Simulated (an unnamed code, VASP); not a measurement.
## TiZn2 (Zn-Ti-Zn stack, (100) layers) in two plane-wave programs

Wanted: the spread between two codes on one cell, functional and k mesh. Of the first pair: The structure shown is the start of the unnamed-code relaxation below; VASP solves that cell, so the two are compared at the walk's first step.

Method: plane waves, with VASP 6.6.1 beside it; PBEsol, in the unnamed code.

## 1. Set-up

The cell holds 3 atoms: 2 Zn and 1 Ti. Cell: a = 2.923 Å, b = 2.923 Å, c = 32.067 Å, α = 90.0°, β = 90.0°, γ = 90.0°. It derives from TiZn2. Vacuum lies along c. The height across the vacuum is the one that the program set for its solve, not the one typed.

## 2. The unnamed code: relaxation, PBEsol

The unnamed code runs on its PAW soft_1 files.

The two programs are compared at the cell with which this relaxation starts, whose forces are those of its first step.

Input file input.yaml:

```yaml
crystal:
  lattice:
    - [2.92265, 0.0, 0.0]
    - [0.0, 2.92265, 0.0]
    - [0.0, 0.0, 15.13326]
  atoms:
    - { symbol: Zn, position: [0.0, 0.0, 0.36343796] }
    - { symbol: Ti, position: [0.5, 0.5, 0.5] }
    - { symbol: Zn, position: [0.0, 0.0, 0.63656204] }
  periodic: [true, true, false]
kpoints:
  mp_grid: { grid: [6, 6, 1] }
hamiltonian:
  xc: pbesol
  pseudopotentials: { kind: paw, paw: { folder: soft_1 }, xc_functional: pbe }
scf:
  occupations: { method: gaussian, width: 0.1 }
output:
  forces: true
  stress: true
  eigenvalues: true
relax:
  adjacent_minimum: "off"
  f_tol: 0.05
  max_steps: 80
  cell: { stress_2d_tol: 0.02 }
```

Run with:

```
dft run input.yaml --threads 4 --pin off --max-ram 12288MiB --backend cpu --events-out ev --progress --plain --runs-dir out
```

Numbers of over 12 decimals in the logs are rounded to 6 here.

The program printed:

```text
Warning: crystal.periodic: the lattice vector that does not repeat stood 0.000° off the slab's normal, 15.133 Å along it as the deck builds it. The run solves the slab on a vector along the normal, 32.067 Å long, with every atom where it was (on the deck's vector they left 11.00 Å outside them, and the widest stretch free of ions among them is 2.07 Å). A fractional position that the run reports is one of the run's ce [...]
The last accepted step is kept in <dir> (removed where the run ends without a failure and the disk answers)
crystal.periodic: the lattice vector that does not repeat stood 0.000° off the slab's normal, 15.133 Å along it as the deck builds it. The run solves the slab on a vector along the normal, 32.067 Å long, with every atom where it was (on the deck's vector they left 11.00 Å outside them, and the widest stretch free of ions among them is 2.07 Å). A fractional position that the run reports is one of the run's cell, which [...]
Engine: dft, aarch64-unknown-linux-gnu
Pseudopotentials: kind: paw
Pseudopotential: Zn, paw, valence charge 12, recommended cutoff 420 eV (normal), soft_1/Zn.paw
Pseudopotential: Ti, paw, valence charge 12, recommended cutoff 420 eV (normal), soft_1/Ti.paw
Functional definition: PBEsol
  exchange = pbesol_x
  correlation = pbesol_c
Crystal: 3 atoms, lattice volume = 273.908 Å³
Basis set: ecut = 420 eV, 5263 PW (Γ), exchange–correlation on 40×40×432 points (8 copies of the dense FFT grid, shifted against one another)
Bands: 22, of which v1, the nominal top of the filled ones, is band 18 counted from 1 (17 counted from 0)
Symmetry: 16 space group operations
Space group: P4/mmm (ITA 123), of the structure as read, at distance tolerance 6.5e-5 Å
k-points: 10 of 36
Non-local potential: Zn, projectors of the file, l = 0: 2, l = 1: 2, l = 2: 3, l = 3: 1
Non-local potential: Ti, projectors of the file, l = 0: 3, l = 1: 2, l = 2: 3, l = 3: 1
PAW form: soft (Blöchl's): semilocal exchange-correlation on the pseudo side does not see the compensation charge
PAW frozen core: Zn, regenerated for the run's functional, and the local potential with it (the file was generated under x = pbe(κ = 0.804, μ = 0.219515), c = pbe(β = 0.066725))
PAW frozen core: Ti, regenerated for the run's functional, and the local potential with it (the file was generated under x = pbe(κ = 0.804, μ = 0.219515), c = pbe(β = 0.066725))
PAW one-centre angular grid: Zn, 590 points (default); XC on 64 Gauss nodes
PAW one-centre angular grid: Ti, 590 points (default); XC on 64 Gauss nodes
Initial density: superposition of atomic densities (neutral atoms: chi_scale 0, normalization atom)
Initial wavefunctions: pseudopotential atomic-orbital guess
Functional: x = pbesol(κ = 0.804, μ = 0.123457), c = pbesol(β = 0.046)
SCF iter   1: F=—  HF=-9036.527588 eV  |F-HF|=—  |Δ(HF+E_count)|=         —  Δρ=3.48e-2  dr2=1.71e1  ethr=3.10e-3  ⟨swp⟩=14.3  Hψ=1852  notcnv=0
[...]
preconditioner: auto → LDOS  [metal: Δε(μ)=0.073 eV  Ē_g=7.512 eV  σ=0.100 eV  W_gap=0.37  n_scr=20 (ndim 8)  ℏωp=12.6 eV  f_vac=0.759  D(μ)=4.23/eV (n_scr^D=18)  β→1.0]
SCF iter   2: F=—  HF=-9034.953137 eV  |F-HF|=—  |Δ(HF+E_count)|=   4.37e-4  Δρ=5.58e-4  dr2=1.06e-3  ethr=1.25e-5  ⟨swp⟩=2.3  Hψ=362  notcnv=0
SCF iter   3: F=—  HF=-9034.953040 eV  |F-HF|=—  |Δ(HF+E_count)|=   9.77e-5  Δρ=2.83e-4  dr2=1.84e-4  ethr=2.95e-6  ⟨swp⟩=3.1  Hψ=474  notcnv=0
SCF iter   4: F=—  HF=-9034.953017 eV  |F-HF|=—  |Δ(HF+E_count)|=   2.23e-5  Δρ=1.16e-4  dr2=5.69e-5  ethr=5.10e-7  ⟨swp⟩=2.7  Hψ=434  notcnv=0
SCF iter   5: F=—  HF=-9034.953014 eV  |F-HF|=—  |Δ(HF+E_count)|=   2.73e-6  Δρ=3.71e-5  dr2=8.96e-6  ethr=1.58e-7  ⟨swp⟩=2.5  Hψ=389  notcnv=0
SCF iter   6: F=—  HF=-9034.953018 eV  |F-HF|=—  |Δ(HF+E_count)|=   3.92e-6  Δρ=1.47e-5  dr2=7.88e-7  ethr=2.49e-8  ⟨swp⟩=2.3  Hψ=332  notcnv=0
SCF iter   7: F=-9034.953019 eV  HF=-9034.953019 eV  |F-HF|=1.21e-7  |Δ(HF+E_count)|=   4.76e-7  Δρ=6.21e-6  dr2=7.91e-8  ethr=8.33e-10  ⟨swp⟩=9.9  Hψ=1345  notcnv=0
SCF 5 converged in 7 iterations: F = -9034.953019 eV  dr2 = 7.91e-8
relax step   5: F+E_penalty+E_count = -9034.95301896 eV  Δ(F+E_penalty+E_count) = -5.486e-3 eV  max|allowed force component| = 9.009e-4 eV/Å  Δτ_max = 0.0261 Å  P = -0.240 N/m  Ω = 242.976 Å³  energy of the carried Pulay correction = +2.713e-3 eV  fix = [c, alpha, beta]  reactions: c -0.000 N/m  (7 SCF iters, dr2 threshold 3.00e-7 eV, accepted)
[...]
relax step   6: F+E_penalty+E_count = -9034.95358178 eV  Δ(F+E_penalty+E_count) = -5.628e-4 eV  max|allowed force component| = 1.926e-4 eV/Å  Δτ_max = 0.0090 Å  P = +0.019 N/m  Ω = 241.208 Å³  energy of the carried Pulay correction = +2.880e-3 eV  fix = [c, alpha, beta]  reactions: c +0.000 N/m  (7 SCF iters, dr2 threshold 7.21e-8 eV, accepted)
[...]
relax step   7: F+E_penalty+E_count = -9034.95080825 eV  Δ(F+E_penalty+E_count) = +2.774e-3 eV  max|allowed force component| = 5.835e-4 eV/Å  Δτ_max = 0.0000 Å  P = +0.011 N/m  Ω = 241.208 Å³  fix = [c, alpha, beta]  reactions: c +0.000 N/m  stress off target by 1.05e-2 N/m on what of the cell is left free  SCF on the basis re-selected at this cell (its energy is not comparable with the rows above)  (11 SCF iters)
basis re-selected at this cell: Δ(F+E_penalty+E_count) = +2.774e-3 eV, ΔP = -0.008 N/m vs the last step (what re-selecting the basis moved, of the pressure what is left beyond the Pulay correction that the steps carried, after the strain that the cell walked since its last selection, with what the two solves' SCF thresholds leave and, on support functions, any second-order correction that the steps lacked; it is no m [...]
SCF converged after 11 iterations
Free energy (F): -9034.950808 eV
Harris-Foulkes:  -9034.950808 eV  (|F-HF|=1.64e-11)
Internal energy: -9034.929903 eV  (E = F + TS)
E sigma→0 (E₀):  -9034.940356 eV
Entropy (-TS):   -0.020905 eV (-6.968 meV/atom)
Fermi energy:    -3.786711 eV
--- Per-component energies (eV) ---
  E_band       = -606.396810
  E_kinetic    = 578.535861
  E_local      = -101049.599966  (includes V_loc(G=0)·N_el)
  E_nonlocal   = 1698.087739
  E_hartree    = 49710.335309
  E_xc         = -271.019814
  E_vxc        = -247.966176  (∫ρ·V_xc dr)
  E_paw        = -4733.213177  (= ΣΔE_a)
  E_vpaw       = -1006.124202  (= ΣTr[D̂ρ^β])
  E_aug_tail   = -0.000613  (compensation charges beyond the density's cutoff)
  E_ewald      = 45030.210662
  E_core_change = 1.734096  (= ΣΔE_core)
  E_smearing   = -0.020905  (= −TS)
  E_closure    = -0.000000  (closes the sum)
  Σ components = -9034.950808   (vs F -9034.950808, Δ=0.00e0)
--- Forces (eV/Å), atoms counted from 1 ---
  atom   1  Zn    -0.00000000     0.00000000    -0.00058350
  atom   2  Ti     0.00000000    -0.00000000     0.00000000
  atom   3  Zn     0.00000000    -0.00000000     0.00058350
  max |Σ_I F_I| component: 2.17e-19 eV/Å
--- 2D stress c σ (N/m, compression-positive) ---
        0.010501       0.000000       0.000000
        0.000000       0.010501       0.000000
        0.000000       0.000000       0.000000
  P = ½ c Tr σ = 0.0105 N/m
--- Band table (eV; the first three rows and the last of 10) ---
  k-point 0: bands = [... 14 lower, -10.4063, -9.9054, -6.5100, -4.6106, -3.3549, -3.0488, -1.4448, -1.4448]
  k-point 1: bands = [... 14 lower, -10.4779, -9.6349, -5.9280, -4.2902, -3.5303, -2.7248, -1.3350, -1.2809]
  k-point 2: bands = [... 14 lower, -9.2523, -8.4347, -4.6332, -4.1629, -4.1006, -2.2491, -1.5196, -1.1172]
  k-point 9: bands = [... 14 lower, -6.5308, -4.6909, -4.6909, -2.1040, -2.1040, -1.9218, -0.1467, 0.8477]
--- Relaxed structure (6 steps of the walk, 6 accepted, 1 SCFs on fresh bases) ---
  F+E_penalty+E_count = -9034.95080825 eV   max|allowed force component| = 5.835e-4 eV/Å   (the final SCF, on the basis selected at the relaxed cell)
  cell:  # Å, volume = 241.2075 Å³
    - [2.742645, 0, 0]
    - [0, 2.742645, 0]
    - [0, 0, 32.066515]
  atoms:
    - { symbol: Zn, position: [0, 0, 0.177645] }
    - { symbol: Ti, position: [0.5, 0.5, 0.235967] }
    - { symbol: Zn, position: [0, 0, 0.294288] }
```

Elapsed: 9.6 s, on 4 threads of Arm Neoverse V2, shared host; peak memory 0.58 GiB.

## 3. VASP: single point, PBEsol, start cell, pair 1

The same cell, functional, mesh and smearing now go to VASP, with its own data sets.

Lines of VASP's logs that name or quote its potential files are left out.

Input file INCAR:

```
SYSTEM = TiZn2
PREC = Accurate
ENCUT = 400
EDIFF = 1E-06
NELM = 120
ISMEAR = 0
SIGMA = 0.1
LREAL = .FALSE.
ALGO = Normal
GGA = PS
NBANDS = 24
LASPH = .TRUE.
LORBIT = 11
LWAVE = .FALSE.
LCHARG = .FALSE.
ISIF = 2
LDIPOL = .TRUE.
IDIPOL = 3
DIPOL = 0.5 0.5 0.236
LVHAR = .TRUE.
GGA_COMPAT = .FALSE.
NELMDL = -8
KPAR = 2
```

Input file POSCAR:

```
TiZn2
1.0
    2.9226500000      0.0000000000      0.0000000000
    0.0000000000      2.9226500000      0.0000000000
    0.0000000000      0.0000000000     32.0665150000
Zn Ti
2 1
Direct
    0.0000000000      0.0000000000      0.1715185139
    0.0000000000      0.0000000000      0.3004149032
    0.5000000000      0.5000000000      0.2359667086
```

Input file KPOINTS:

```
Automatic mesh
0
Gamma
6 6 1
0 0 0
```

PAW data sets: Zn and Ti_sv (PBE family, release 64).

Run with:

```
mpirun -np 2 vasp_std
```

The program printed:

```text
[banner, memory and clock lines left out]
running    2 mpi-ranks, on    1 nodes
 distrk:  each k-point on    1 cores,    2 groups
 distr:  one band on    1 cores,    1 groups

 POSCAR found type information on POSCAR ZnTi
 POSCAR found :  2 types and       3 ions
|                                                                             |
|               ----> ADVICE to this user running VASP <----                  |
|                                                                             |
|     You enforced a specific xc type in the INCAR file but a different       |
|     [... a line on the potential file left out ...]
|     I HOPE YOU KNOW WHAT YOU ARE DOING!                                     |
|                                                                             |

 LDA part: xc-table for (Slater+PW92), standard interpolation
 POSCAR, INCAR and KPOINTS ok, starting setup
 FFT: planning ... GRIDC
 FFT: planning ... GRID_SOFT
 FFT: planning ... GRID
 WAVECAR not read
 entering main loop
       N       E                     dE             d eps       ncg     rms          rms(c)
DAV:   1     0.200641347645E+03    0.20064E+03   -0.15215E+04   576   0.109E+03
DAV:   2     0.727540437435E+01   -0.19337E+03   -0.19193E+03   560   0.306E+02
DAV:   3    -0.105666358200E+02   -0.17842E+02   -0.17590E+02   808   0.916E+01
DAV:   4    -0.118286719125E+02   -0.12620E+01   -0.12585E+01   544   0.169E+01
DAV:   5    -0.119167711175E+02   -0.88099E-01   -0.88085E-01   704   0.357E+00
DAV:   6    -0.119177604658E+02   -0.98935E-03   -0.98935E-03   584   0.404E-01
DAV:   7    -0.119177877472E+02   -0.27281E-04   -0.27281E-04   744   0.567E-02
DAV:   8    -0.119177879123E+02   -0.16508E-06   -0.16504E-06   496   0.522E-03    0.817E+00
DAV:   9    -0.103878056841E+02    0.15300E+01   -0.57055E+00   528   0.255E+01    0.293E+00
DAV:  10    -0.102588457579E+02    0.12896E+00   -0.14730E+00   536   0.517E+00    0.177E+00
DAV:  11    -0.102376396425E+02    0.21206E-01   -0.98385E-01   608   0.572E+00    0.137E+00
DAV:  12    -0.102021222275E+02    0.35517E-01   -0.16776E-01   608   0.263E+00    0.466E-01
DAV:  13    -0.102005525215E+02    0.15697E-02   -0.81361E-03   552   0.668E-01    0.842E-02
DAV:  14    -0.102007664334E+02   -0.21391E-03   -0.82502E-04   616   0.186E-01    0.560E-02
[...]
DAV:  18    -0.102013044604E+02   -0.14188E-03   -0.16834E-05   544   0.372E-02    0.566E-03
DAV:  19    -0.102015861145E+02   -0.28165E-03   -0.26007E-05   440   0.151E-02    0.348E-03
DAV:  20    -0.102016189544E+02   -0.32840E-04   -0.21162E-06   424   0.763E-03    0.213E-03
DAV:  21    -0.102016761497E+02   -0.57195E-04   -0.30233E-06   344   0.430E-03    0.667E-04
DAV:  22    -0.102016887043E+02   -0.12555E-04   -0.22576E-07   360   0.155E-03    0.515E-04
DAV:  23    -0.102016957361E+02   -0.70318E-05   -0.14093E-07   336   0.150E-03    0.224E-04
DAV:  24    -0.102016970271E+02   -0.12910E-05   -0.27265E-08   328   0.966E-04    0.127E-04
DAV:  25    -0.102016974472E+02   -0.42010E-06   -0.43852E-09   304   0.419E-04
   1 F= -.10201697E+02 E0= -.10185442E+02  d E =-.325105E-01
```

OUTCAR, selected parts (step 3):

```text
ion  position               nearest neighbor table
   1  0.000  0.000  0.172-   3 2.92   3 2.92   3 2.92   3 2.92
   2  0.000  0.000  0.300-   3 2.92   3 2.92   3 2.92   3 2.92
   3  0.500  0.500  0.236-   2 2.92   2 2.92   2 2.92   2 2.92   1 2.92   1 2.92   1 2.92   1 2.92

  LATTYP: Found a simple tetragonal cell.
 ALAT       =     2.9226500000
 C/A-ratio  =    10.9717260021

 Subroutine GETGRP returns: Found 16 space group operations
 (whereof  8 operations were pure point group operations)

The static configuration has the point symmetry C_4v.
 The point group associated with its full space group is D_4h.

 Found     10 irreducible k-points:

   k-points           NKPTS =     10   k-points in BZ     NKDIM =     10   number of bands    NBANDS=     24

   dimension x,y,z NGX =    20 NGY =   20 NGZ =  210
   dimension x,y,z NGXF=    40 NGYF=   40 NGZF=  420

   ENCUT  =  400.0 eV  29.40 Ry    5.42 a.u.   4.77  4.77 52.29*2*pi/ulx,y,z

   NELECT =      36.0000    total number of electrons

 k-points in reciprocal lattice and weights: Automatic mesh
   0.00000000  0.00000000  0.00000000       0.028
   0.16666667  0.00000000  0.00000000       0.111
   0.33333333  0.00000000  0.00000000       0.111
   0.50000000  0.00000000  0.00000000       0.056
   0.16666667  0.16666667  0.00000000       0.111
   0.33333333  0.16666667  0.00000000       0.222
   0.50000000  0.16666667  0.00000000       0.111
   0.33333333  0.33333333  0.00000000       0.111
   0.50000000  0.33333333  0.00000000       0.111
   0.50000000  0.50000000  0.00000000       0.028

 dipolmoment           0.000000      0.000000     -0.000003 electrons x Angstroem

 average (electrostatic) potential at core
       1 -41.3560       2 -41.3560       3 -82.9939

 E-fermi :  -2.2645

 k-point     1 :       0.0000    0.0000    0.0000
  band No.  band energies     occupation
    ...
     14      -8.8434      2.00000
     15      -8.8418      2.00000
     16      -8.0722      2.00000
     17      -4.7588      2.00000
     18      -2.8648      2.00000
     19      -1.9010      0.00000
     20      -1.7162      0.00000
     21      -0.4442      0.00000
     22      -0.4442      0.00000
     23       0.5440      0.00000
    ...

 k-point     2 :       0.1667    0.0000    0.0000
  band No.  band energies     occupation
    ...
     14      -8.8893      2.00000
     15      -8.7817      2.00000
     16      -7.7439      2.00000
     17      -4.2489      2.00000
     18      -2.6362      2.00000
     19      -2.0177      0.00048
     20      -1.4619      0.00000
     21      -0.3681      0.00000
     22      -0.2178      0.00000
     23       0.1897      0.00000
    ...

 k-point     3 :       0.3333    0.0000    0.0000
  band No.  band energies     occupation
    ...
     15      -7.2924      2.00000
     16      -6.5662      2.00000
     17      -3.0691      2.00000
     18      -2.5857      1.99999
     19      -2.5142      1.99958
     20      -1.1328      0.00000
     21      -0.4202      0.00000
     22      -0.2164      0.00000
     23      -0.0156      0.00000
     24       1.1655      0.00000

  Total       -4.5655431     -4.5655431     -4.6484266      0.0000000      0.0000000      0.0000000
  in kB      -26.7053117    -26.7053117    -27.1901235      0.0000000      0.0000000      0.0000000
  external PRESSURE =     -26.8669156 kB  Pullay stress =       0.0000000 kB

  energy-cutoff  :      400.00
  volume of cell :      273.91
      direct lattice vectors                 reciprocal lattice vectors
     2.922650000  0.000000000  0.000000000     0.342155236  0.000000000  0.000000000
     0.000000000  2.922650000  0.000000000     0.000000000  0.342155236  0.000000000
     0.000000000  0.000000000 32.066515000     0.000000000  0.000000000  0.031185179

 POSITION                                       TOTAL-FORCE (eV/Angst)
 -----------------------------------------------------------------------------------
      0.00000      0.00000      5.50000        -0.000000     -0.000000      1.080149
      0.00000      0.00000      9.63326         0.000000      0.000000     -1.080149
      1.46132      1.46132      7.56663        -0.000000      0.000000      0.000000
 -----------------------------------------------------------------------------------
    total drift:                               -0.000000     -0.000000     -0.000610

  FREE ENERGIE OF THE ION-ELECTRON SYSTEM (eV)
  ---------------------------------------------------
  free  energy   TOTEN  =       -10.2016974472 eV

  energy  without entropy=      -10.1691869843  energy(sigma->0) =      -10.18544222

 vacuum level on the upper side and lower side of the slab         1.504         1.504

 total charge
# of ion       s       p       d       tot
------------------------------------------
    1        0.626   0.319   9.716  10.661
    2        0.626   0.319   9.716  10.661
    3        2.189   6.072   1.876  10.137
--------------------------------------------------
tot          3.441   6.711  21.308  31.459

[... 3 further parts left out ...]
```

The run ends at a pressure of -2.69 GPa, with forces up to 1.1 eV/Å.

## 4. Side by side

Known differences besides the potentials themselves: the unnamed code cuts the interaction across the vacuum, VASP repeats the sheet with a dipole correction (LDIPOL); the cutoff is 420 eV in the unnamed code and 400 eV in VASP; the unnamed code makes its cores anew for this functional, VASP keeps those of its PBE data sets. Total energies have different zeros and are not compared.

Forces (eV/Å; atoms numbered as in POSCAR):

```tsv
atom	unnamed code x, y, z	VASP x, y, z
Zn1	0.000, 0.000, 1.086	0.000, 0.000, 1.080
Zn2	0.000, 0.000, -1.086	0.000, 0.000, -1.080
Ti3	0.000, 0.000, 0.000	0.000, 0.000, 0.000
```

The forces differ by 2.5 meV/Å r.m.s., which is 0.5 % of the r.m.s. force of 0.509 eV/Å (both taken over all components). Where the cell holds vacuum, a pressure given here is an average over it and none of the material.

## 5. The unnamed code: relaxation, PBEsol

This run makes the geometry at which the two programs are then compared.

The structure compared here is the end of the unnamed-code relaxation.

This is the run of step 2 again, met here at its other cell.

[end of part 1 of 2]

[Lines on the potential files, build, host, timing and source positions are cut from VASP's logs without a mark.]

[Logs are printed without paths, hosts, clocks, repeated set-up lines and the standing remarks that a program may print on its own settings, such as how far it seeks lower states.]

[Hosts, paths, dates, database ids (printed as entryN), source tags and the programs' standing remarks are cut or masked in the printed files.]

[VASP runs that did not converge can be left out without a line of their own.]
